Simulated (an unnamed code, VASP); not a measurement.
# NbN (NbN strained to the junction's net): VASP beside the unnamed code

Wanted: the spread between two codes on one cell, functional and k mesh. The cell is generated by rule, not measured, and may not be a known phase. The structure shown is the end of the unnamed-code relaxation below.

Program: the unnamed code. Level of theory: plane waves, with VASP 6.6.1 beside it; PBE. Results are calculated unless marked as measured.

**1. Set-up**

Symmetry: I4/mmm, No. 139, tetragonal system. Conventional cell: a = 3.005 Å, b = 3.005 Å, c = 4.507 Å, α = 90.00°, β = 90.00°, γ = 90.00°. Nearest to N lie 6 Nb at 2.12 to 2.25 Å. Nb has 6 N at 2.12 to 2.25 Å nearest. Farther neighbours and most contacts between anions are not listed.

**2. The unnamed code: relaxation, PBE**

The unnamed code runs on its default PAW (the set named soft_2) files.

This run makes the geometry at which the two programs are then compared.

The input, input.yaml:

```yaml
crystal:
  lattice:
    - [3.005, 0.0, 0.0]
    - [0.0, 3.005, 0.0]
    - [0.0, 0.0, 4.5392017715]
  atoms:
    - { symbol: "N", position: [0.0, 0.0, 0.0] }
    - { symbol: Nb, position: [0.5, 0.5, 0.0] }
    - { symbol: "N", position: [0.5, 0.5, 0.5] }
    - { symbol: Nb, position: [0.0, 0.0, 0.5] }
kpoints:
  mp_grid: { grid: [12, 12, 7] }
scf:
  occupations: { method: fermi_dirac, width: 0.1 }
  max_iter: 150
hamiltonian:
  xc: pbe
relax:
  f_tol: 0.01
  max_steps: 40
  cell: { fix: [a, b, angles] }
```

Command:

```bash
dft run input.yaml --threads 4 --pin off --max-ram 12288MiB --backend cpu --events-out ev --progress --plain --runs-dir out
```

Numbers of over 12 decimals in the logs are rounded to 6 here.

Output:

```text
Engine: dft, aarch64-unknown-linux-gnu
Pseudopotentials: kind: paw
Pseudopotential: N, paw, valence charge 5, recommended cutoff 420 eV (normal), N.paw
Pseudopotential: Nb, paw, valence charge 13, recommended cutoff 420 eV (normal), Nb.paw
Functional definition: PBE
  parameter kappa = 0.804
  parameter beta = 0.066725
  exchange = pbe_x(kappa = kappa, mu = beta*pi^2/3)
  correlation = pbe_c(beta = beta)
Crystal: 4 atoms, lattice volume = 40.989 Å³
Basis set: ecut = 420 eV, 783 PW (Γ), exchange–correlation on 48×48×64 points (8 copies of the dense FFT grid, shifted against one another)
Bands: 22, of which v1, the nominal top of the filled ones, is band 18 counted from 1 (17 counted from 0)
Symmetry: 32 space group operations
Space group: I4/mmm (ITA 139), of the structure as read, at distance tolerance 3.4e-5 Å
k-points: 112 of 1008
Non-local potential: N, projectors of the file, l = 0: 2, l = 1: 2, l = 2: 1
Non-local potential: Nb, projectors of the file, l = 0: 3, l = 1: 2, l = 2: 2, l = 3: 1
PAW form: soft (Blöchl's): semilocal exchange-correlation on the pseudo side does not see the compensation charge
PAW one-centre angular grid: N, 110 points (default); XC on 64 Gauss nodes
PAW one-centre angular grid: Nb, 590 points (default); XC on 64 Gauss nodes
Initial density: superposition of atomic densities (neutral atoms: chi_scale 0, normalization atom), corrected by the library's trained network
Initial wavefunctions: pseudopotential atomic-orbital guess
Functional: x = pbe(κ = 0.804, μ = 0.219515), c = pbe(β = 0.066725)
SCF iter   1: F=—  HF=-9876.109609 eV  |F-HF|=—  |Δ(HF+E_count)|=         —  Δρ=2.48e-3  dr2=8.38e-4  ethr=1.77e-3  ⟨swp⟩=5.1  Hψ=23464  notcnv=0
automatic band count: the SCF goes on with 26 bands, as 22 were too few: the levels above may hold too much charge
preconditioner: auto → Kerker (q_TF=auto, 2.670 Å⁻¹)  [metal: Δε(μ)=0.056 eV  Ē_g=10.506 eV  σ=0.100 eV  W_gap=0.14  n_scr=14 (ndim 8)  ℏωp=25.9 eV  f_vac=0.000  D(μ)=1.70/eV (n_scr^D=14)]
SCF iter   2: F=—  HF=-9876.109279 eV  |F-HF|=—  |Δ(HF+E_count)|=   3.30e-4  Δρ=1.43e-3  dr2=3.29e-4  ethr=2.33e-6  ⟨swp⟩=2.0  Hψ=4811  notcnv=0  defer=1
SCF iter   3: F=—  HF=-9876.109442 eV  |F-HF|=—  |Δ(HF+E_count)|=   1.63e-4  Δρ=2.15e-4  dr2=1.27e-5  ethr=9.15e-7  ⟨swp⟩=2.0  Hψ=4002  notcnv=0  defer=1
SCF iter   4: F=—  HF=-9876.109332 eV  |F-HF|=—  |Δ(HF+E_count)|=   1.10e-4  Δρ=9.37e-5  dr2=2.46e-6  ethr=3.53e-8  ⟨swp⟩=2.6  Hψ=4413  notcnv=0  defer=1
iter 5 did not close the SCF: its close was put off for the readings that it lacked (scf_convergence_deferred on its scf_iter line)
SCF iter   5: F=-9876.109332 eV  HF=-9876.109332 eV  |F-HF|=2.55e-9  |Δ(HF+E_count)|=   1.27e-7  Δρ=1.29e-5  dr2=3.49e-8  ethr=6.83e-9  ⟨swp⟩=2.0  Hψ=3886  notcnv=0  defer=1
SCF iter   6: F=-9876.109332 eV  HF=-9876.109332 eV  |F-HF|=2.78e-10  |Δ(HF+E_count)|=   2.61e-9  Δρ=2.05e-6  dr2=7.94e-10  ethr=9.69e-11  ⟨swp⟩=2.0  Hψ=8893  notcnv=0
SCF 1 converged in 6 iterations: F = -9876.109332 eV  dr2 = 7.94e-10
  greatest PAW one-centre occupation: 0.998 electrons in one spin orbital (limit 2), on the Nb atom at site 3 (counted from 0), in its partial waves of l = 0
relax step   1: F+E_penalty+E_count = -9876.10933204 eV  Δ(F+E_penalty+E_count) = +0.000e0 eV  max|allowed force component| = 2.702e-29 eV/Å  Δτ_max = 0.0000 Å  P = +21.897 GPa  Ω = 40.989 Å³  fix = [a, b, alpha, beta, gamma]  reactions: a +34.671, b +34.671 GPa  (6 SCF iters, dr2 threshold 1.00e-7 eV, accepted)
[...]
relax step   2: F+E_penalty+E_count = -9876.11334549 eV  Δ(F+E_penalty+E_count) = -4.013e-3 eV  max|allowed force component| = 2.426e-29 eV/Å  Δτ_max = 0.0000 Å  P = +23.784 GPa  Ω = 40.733 Å³  energy of the carried Pulay correction = +6.787e-4 eV  fix = [a, b, alpha, beta, gamma]  reactions: a +35.915, b +35.915 GPa  (6 SCF iters, dr2 threshold 4.00e-7 eV, accepted)
[...]
relax step   3: F+E_penalty+E_count = -9876.11350191 eV  Δ(F+E_penalty+E_count) = -1.564e-4 eV  max|allowed force component| = 1.943e-29 eV/Å  Δτ_max = 0.0000 Å  P = +24.077 GPa  Ω = 40.695 Å³  energy of the carried Pulay correction = +7.809e-4 eV  fix = [a, b, alpha, beta, gamma]  reactions: a +36.103, b +36.103 GPa  (6 SCF iters, dr2 threshold 4.00e-7 eV, accepted)
[...]
relax step   4: F+E_penalty+E_count = -9876.11273383 eV  Δ(F+E_penalty+E_count) = +7.681e-4 eV  max|allowed force component| = 1.726e-29 eV/Å  Δτ_max = 0.0000 Å  P = +24.049 GPa  Ω = 40.695 Å³  fix = [a, b, alpha, beta, gamma]  reactions: a +36.084, b +36.084 GPa  stress off target by 2.20e-2 GPa on what of the cell is left free  SCF on the basis re-selected at this cell (its energy is not comparable with the rows above)  (6 SCF iters)
basis re-selected at this cell: Δ(F+E_penalty+E_count) = +7.681e-4 eV, ΔP = -0.028 GPa vs the last step (what re-selecting the basis moved, of the pressure what is left beyond the Pulay correction that the steps carried, after the strain that the cell walked since its last selection, with what the two solves' SCF thresholds leave and, on support functions, any second-order correction that the steps lacked; it is no m [...]
SCF converged after 6 iterations
Free energy (F): -9876.112734 eV
Harris-Foulkes:  -9876.112734 eV  (|F-HF|=1.82e-12)
Internal energy: -9876.056109 eV  (E = F + TS)
E sigma→0 (E₀):  -9876.084421 eV
Entropy (-TS):   -0.056625 eV (-14.156 meV/atom)
Fermi energy:    21.548386 eV
--- Per-component energies (eV) ---
  E_band       = 11.339879
  E_kinetic    = 1066.224544
  E_local      = -1394.787195  (includes V_loc(G=0)·N_el)
  E_nonlocal   = 328.323550
  E_hartree    = 425.433493
  E_xc         = -477.114328
  E_vxc        = -586.788409  (∫ρ·V_xc dr)
  E_paw        = -6400.912225  (= ΣΔE_a)
  E_vpaw       = -252.499794  (= ΣTr[D̂ρ^β])
  E_aug_tail   = 0.000205  (compensation charges beyond the density's cutoff)
  E_ewald      = -3423.224154
  E_smearing   = -0.056625  (= −TS)
  E_closure    = -0.000000  (closes the sum)
  Σ components = -9876.112734   (vs F -9876.112734, Δ=0.00e0)
--- Forces (eV/Å), atoms counted from 1 ---
  atom   1  N      0.00000000    -0.00000000    -0.00000000
  atom   2  Nb     0.00000000     0.00000000     0.00000000
  atom   3  N     -0.00000000     0.00000000     0.00000000
  atom   4  Nb    -0.00000000    -0.00000000     0.00000000
  max |Σ_I F_I| component: 1.46e-29 eV/Å
--- Stress (GPa, compression-positive) ---
       36.083998      -0.000000       0.000000
       -0.000000      36.083998       0.000000
        0.000000       0.000000      -0.021997
  P = ⅓ Tr σ = 24.0487 GPa (240.487 kbar)
--- Relaxed structure (3 steps of the walk, 3 accepted, 1 SCFs on fresh bases) ---
  F+E_penalty+E_count = -9876.11273383 eV   max|allowed force component| = 1.726e-29 eV/Å   (the final SCF, on the basis selected at the relaxed cell)
  cell:  # Å, volume = 40.6947 Å³
    - [3.005, 0, 0]
    - [0, 3.005, 0]
    - [0, 0, 4.506599]
  atoms:
    - { symbol: N, position: [0, 0, 0] }
    - { symbol: Nb, position: [0.500000, 0.500000, 0] }
    - { symbol: N, position: [0.500000, 0.500000, 0.5] }
    - { symbol: Nb, position: [0, 0.0, 0.5] }
```

Wall time 5.9 s (4 threads of Arm Neoverse V1, shared host); peak memory 0.41 GiB.

**3. VASP: single point, PBE**

The same cell, functional, mesh and smearing now go to VASP, with its own data sets.

Lines of VASP's logs that name or quote its potential files are left out.

The input, INCAR:

```
PREC = Accurate
ENCUT = 520
EDIFF = 1E-7
ISMEAR = -1
SIGMA = 0.1
LREAL = False
LASPH = True
NELM = 100
ALGO = Normal
ISIF = 2
LWAVE = False
LCHARG = True
GGA = PE
LELF = True
LVHAR = True
NBANDS = 26
```

The input, POSCAR:

```
NbN
1.0
    3.0050000000      0.0000000000      0.0000000000
    0.0000000000      3.0050000000      0.0000000000
    0.0000000000      0.0000000000      4.5065992792
N Nb
2 2
Direct
    0.0000000000      0.0000000000      0.0000000000
    0.5000000000      0.5000000000      0.5000000000
    0.5000000000      0.5000000000      0.0000000000
    0.0000000000      0.0000000000      0.5000000000
```

The input, KPOINTS:

```
regular mesh
0
Gamma
  12 12 7
```

The projector-augmented-wave data sets are N and Nb_sv (PBE family, release 64).

Command:

```bash
mpirun -np 1 vasp_std > vasp.out
```

Output:

```text
[banner, memory and clock lines left out]
POSCAR found type information on POSCAR N Nb
 POSCAR found :  2 types and       4 ions
 LDA part: xc-table for (Slater+PW92), standard interpolation
 POSCAR, INCAR and KPOINTS ok, starting setup
 FFT: planning ... GRIDC
 FFT: planning ... GRID_SOFT
 FFT: planning ... GRID
 WAVECAR not read
 entering main loop
N       E                     dE             d eps       ncg     rms          rms(c)
DAV:   1     0.405257279370E+03    0.40526E+03   -0.20190E+04  5840   0.149E+03
DAV:   2    -0.133980686559E+02   -0.41866E+03   -0.40563E+03  6696   0.568E+02
DAV:   3    -0.455887012417E+02   -0.32191E+02   -0.31403E+02 10300   0.127E+02
DAV:   4    -0.475859739008E+02   -0.19973E+01   -0.19857E+01  8846   0.259E+01
DAV:   5    -0.476544287869E+02   -0.68455E-01   -0.68411E-01  9860   0.456E+00    0.191E+01
DAV:   6    -0.409141109265E+02    0.67403E+01   -0.29417E+01  8666   0.390E+01    0.629E+00
DAV:   7    -0.407899244077E+02    0.12419E+00   -0.21615E+00  9988   0.110E+01    0.430E+00
DAV:   8    -0.407722172156E+02    0.17707E-01   -0.25576E-01  7742   0.353E+00    0.627E-01
DAV:   9    -0.407699072129E+02    0.23100E-02   -0.42642E-02 10688   0.141E+00    0.492E-01
DAV:  10    -0.407704463871E+02   -0.53917E-03   -0.53582E-03  8178   0.720E-01    0.173E-01
DAV:  11    -0.407703098473E+02    0.13654E-03   -0.83666E-04  8346   0.279E-01    0.454E-02
DAV:  12    -0.407703111491E+02   -0.13019E-05   -0.28138E-05  8134   0.474E-02    0.804E-03
DAV:  13    -0.407703113115E+02   -0.16239E-06   -0.66441E-06  9386   0.293E-02    0.352E-03
DAV:  14    -0.407703111233E+02    0.18827E-06   -0.27851E-07  6446   0.474E-03    0.116E-03
DAV:  15    -0.407703111044E+02    0.18896E-07   -0.41537E-08  4020   0.184E-03
   1 F= -.40770311E+02 E0= -.40741995E+02  d E =-.566317E-01
```

OUTCAR, selected parts (step 3):

```text
 ion  position               nearest neighbor table
   1  0.000  0.000  0.000-   3 2.12   3 2.12   3 2.12   3 2.12   4 2.25   4 2.25
   2  0.500  0.500  0.500-   4 2.12   4 2.12   4 2.12   4 2.12   3 2.25   3 2.25
   3  0.500  0.500  0.000-   1 2.12   1 2.12   1 2.12   1 2.12   2 2.25   2 2.25
   4  0.000  0.000  0.500-   2 2.12   2 2.12   2 2.12   2 2.12   1 2.25   1 2.25

   2 primitive cells build up your supercell.

   2 primitive cells build up your supercell.

----------------------------------------------------------------------------------------

  volume of cell :      20.3474

  direct lattice vectors                    reciprocal lattice vectors
     1.502500000 -1.502500000 -2.253299640     0.332778702  0.000000000 -0.221896809
    -1.502500000  1.502500000 -2.253299640     0.000000000  0.332778702 -0.221896809
     1.502500000  1.502500000  2.253299640     0.332778702  0.332778702  0.000000000

 Following reciprocal coordinates:
            Coordinates               Weight
  0.000000  0.000000  0.000000      1.000000
  0.083333  0.000000  0.000000      4.000000
  0.166667  0.000000  0.000000      4.000000
  0.250000  0.000000  0.000000      4.000000
  0.333333  0.000000  0.000000      4.000000
  0.416667  0.000000  0.000000      4.000000
  0.500000  0.000000  0.000000      2.000000
  0.083333  0.083333  0.000000      4.000000
  0.166667  0.083333  0.000000      8.000000
  0.250000  0.083333  0.000000      8.000000
  0.333333  0.083333  0.000000      8.000000
[...]
band No.  band energies     occupation
      1     -41.5386      2.00000
      2     -41.4954      2.00000
      3     -18.2323      2.00000
      4     -18.1750      2.00000
      5     -17.8327      2.00000
      6     -17.6106      2.00000
      7     -17.5641      2.00000
      8     -17.4804      2.00000
      9      -1.5832      2.00000
     10      -1.4405      2.00000
     11       6.8038      2.00000
     12       7.0008      2.00000
     13       8.1185      2.00000
     14       8.1543      2.00000
     15       8.6166      2.00000
     16       8.6319      2.00000
     17      12.4778      2.00000
     18      14.0325      1.99651
     19      15.9745      0.00000
     20      16.0189      0.00000
     21      16.7372      0.00000
     22      17.2163      0.00000
     23      17.2577      0.00000
     24      17.7117      0.00000
     25      20.2381      0.00000
     26      21.2467      0.00000

 k-point    18 :       0.5000    0.1667    0.0000
  band No.  band energies     occupation
      1     -41.5123      2.00000
      2     -41.5123      2.00000
      3     -18.2528      2.00000
      4     -18.2528      2.00000
      5     -17.7171      2.00000
      6     -17.7171      2.00000
      7     -17.5135      2.00000
      8     -17.5135      2.00000
      9      -1.4507      2.00000
     10      -1.4507      2.00000
     11       6.8753      2.00000
     12       6.8753      2.00000
     13       8.1978      2.00000
     14       8.1978      2.00000
     15       8.2958      2.00000
     16       8.2958      2.00000
     17      13.2126      2.00000
     18      13.2126      2.00000
     19      16.4161      0.00000
     20      16.4161      0.00000
     21      17.0460      0.00000
     22      17.0460      0.00000
     23      17.4933      0.00000
     24      17.4933      0.00000
     25      21.1322      0.00000
     26      21.1322      0.00000

 k-point    19 :       0.2500    0.2500    0.0000
  band No.  band energies     occupation
      1     -41.5781      2.00000
      2     -41.4820      2.00000
      3     -17.9840      2.00000
      4     -17.9806      2.00000
      5     -17.8925      2.00000
      6     -17.7806      2.00000
      7     -17.5558      2.00000
      8     -17.4861      2.00000
      9      -2.0361      2.00000
     10      -1.7250      2.00000
     11       7.0535      2.00000
     12       7.5877      2.00000
     13       8.1063      2.00000
     14       8.6382      2.00000
     15       9.8751      2.00000
     16      10.1310      2.00000
     17      10.7471      2.00000
     18      14.8481      0.28198
     19      14.8769      0.21917
     20      15.0374      0.04825
     21      16.1902      0.00000
     22      16.4637      0.00000
     23      17.4841      0.00000
     24      18.0272      0.00000
     25      18.1171      0.00000
     26      19.7152      0.00000

 k-point    20 :       0.3333    0.2500    0.0000
  band No.  band energies     occupation
      1     -41.5469      2.00000
      2     -41.4788      2.00000
      3     -18.1095      2.00000
      4     -18.0447      2.00000
      5     -17.8911      2.00000
      6     -17.7552      2.00000
      7     -17.5961      2.00000
      8     -17.5403      2.00000
      9      -1.9630      2.00000
     10      -1.7529      2.00000
     11       7.0643      2.00000
     12       7.6679      2.00000
     13       8.1422      2.00000
     14       8.6280      2.00000
     15       9.4881      2.00000
     16       9.9331      2.00000
     17      10.8553      2.00000
     18      13.9417      1.99859
     19      15.4525      0.00078
     20      15.7583      0.00004
     21      16.9053      0.00000
     22      16.9345      0.00000
     23      17.4349      0.00000
     24      17.9168      0.00000
     25      18.6998      0.00000
     26      20.0672      0.00000

 [... further k-points ...]

------------------------ aborting loop because EDIFF is reached ----------------------------------------

  FORCE on cell =-STRESS in cart. coord.  units (eV):
  Direction    XX          YY          ZZ          XY          YZ          ZX
  --------------------------------------------------------------------------------------
  augment    43.83909    43.83909    42.72884    -0.00000    -0.00000     0.00000
  -------------------------------------------------------------------------------------
  Total        8.9818874      8.9818874     -0.1528125      0.0000000      0.0000000     -0.0000000
  in kB      353.6228297    353.6228297     -6.0163272      0.0000000      0.0000000     -0.0000000
  external PRESSURE =     233.7431107 kB  Pullay stress =       0.0000000 kB

 VOLUME and BASIS-vectors are now :
 -----------------------------------------------------------------------------
  energy-cutoff  :      520.00
  volume of cell :       40.69
      direct lattice vectors                 reciprocal lattice vectors
     3.005000000  0.000000000  0.000000000     0.332778702  0.000000000  0.000000000
     0.000000000  3.005000000  0.000000000     0.000000000  0.332778702  0.000000000
     0.000000000  0.000000000  4.506599279     0.000000000  0.000000000  0.221896809

 POSITION                                       TOTAL-FORCE (eV/Angst)
 -----------------------------------------------------------------------------------
      0.00000      0.00000      0.00000        -0.000000     -0.000000      0.000000
      1.50250      1.50250      2.25330         0.000000      0.000000      0.000000
      1.50250      1.50250      0.00000         0.000000      0.000000     -0.000000
      0.00000      0.00000      2.25330        -0.000000     -0.000000      0.000000
 -----------------------------------------------------------------------------------
    total drift:                                0.000000     -0.000000     -0.000000

  FREE ENERGIE OF THE ION-ELECTRON SYSTEM (eV)
  ---------------------------------------------------
  free  energy   TOTEN  =       -40.7703111044 eV

  energy  without entropy=      -40.7136793996  energy(sigma->0) =      -40.74199525

[... 4 further parts left out ...]
```

The run ends at a pressure of 23.37 GPa.

**4. Differences**

Known differences besides the potentials themselves: the cutoff is 420 eV in the unnamed code and 520 eV in VASP; the unnamed code's pressure holds a Pulay correction, VASP's none. Total energies have different zeros and are not compared.

Both answers:

| quantity | unnamed code | VASP | difference |
| --- | --- | --- | --- |
| pressure (GPa) | 24.05 | 23.37 | +0.67 |

**5. Summary of results**

```
difference in pressure (single point, PBE) : 0.67 GPa
```

In words: The difference in pressure is 0.67 GPa (single point, PBE), within the 1 GPa picked in this series as the mark of a large difference. 1 further pair of this series is not shown here. Such differences can come from data sets, numerical settings and the points named under the comparisons, not from the functional's error against experiment.

[Lines on the potential files, build, host, timing and source positions are cut from VASP's logs without a mark.]

[Logs are printed without paths, hosts, clocks, repeated set-up lines and the standing remarks that a program may print on its own settings, such as how far it seeks lower states.]

[Hosts, paths, dates, database ids (printed as entryN), source tags and the programs' standing remarks are cut or masked in the printed files.]

[VASP runs that did not converge can be left out without a line of their own.]
